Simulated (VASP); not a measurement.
Set up this calculation in VASP 6.6.1, as the native input.

```yaml
Task: relaxation of cell and atoms
Functional: PBE
Potentials_or_basis: VASP PAW PBE potentials, release 64 (Mg, Sn_d, O)
Cutoff: 520 eV
k_mesh: 4 × 4 × 4
Occupations: gaussian, width 0.15 eV
Spin: no spin polarisation
Further_INCAR_settings: PREC = Normal; ALGO = Fast; EDIFF = 0.0001; IBRION = 2; EDIFFG = -0.08; NSW = 24; ISIF = 3
```

The structure of MgSnO2 lies in POSCAR:

```
MgSnO2
1.0
    3.9033865500      0.0000000000      0.0000000000
    0.0000000000      3.9033865500      0.0000000000
    0.0000000000      0.0000000000      3.6418656800
Mg Sn O
1 1 2
Direct
    0.0000000000      0.0000000000      0.0000000000
    0.5000000000      0.5000000000      0.0000000000
    0.0000000000      0.5000000000      0.5000000000
    0.5000000000      0.0000000000      0.5000000000
```

The cell was built by a generator and needn't be a form met in nature.

The input as run:

INCAR

```
SYSTEM = MgSnO2
PREC = Normal
ENCUT = 520
EDIFF = 1E-4
ISMEAR = 0
SIGMA = 0.15
LREAL = .False.
LASPH = .True.
NELM = 60
ALGO = Fast
ISIF = 3
LWAVE = .False.
LCHARG = .False.
GGA = PE
IBRION = 2
NSW = 24
EDIFFG = -0.08
```

KPOINTS

```
regular mesh
0
Gamma
  4 4 4
  0 0 0
```

Potentials or basis: VASP PAW PBE potentials, release 64 (Mg, Sn_d, O).

Launch:

```bash
$ cat potpaw_PBE.64/Mg/POTCAR potpaw_PBE.64/Sn_d/POTCAR potpaw_PBE.64/O/POTCAR > POTCAR
$ mpirun -np 1 vasp_std > vasp.out
```

Results of the run:

- Relaxed volume: 12.95 Å³/atom
- Relaxed cell: a = 4.167 Å, b = 4.167 Å, c = 2.983 Å, α = 90.00°, β = 90.00°, γ = 90.00°
- Space group after relaxing (to 0.05 Å): P4/mmm (No. 123)
- Energy gained by relaxing: 468.4 meV/atom
- Ionic steps: 5
- Pressure after relaxing: -0.1 GPa
- Band gap on the k mesh: none (metal or under the smearing width)

Caveat: the k mesh is coarse (spacing up to 0.43 Å⁻¹), so the values aren't converged.

Run time: 22 s on 1 thread of Intel(R) Xeon(R) Platinum 8488C (Sapphire Rapids), on a shared host, peak memory 0.15 GiB.
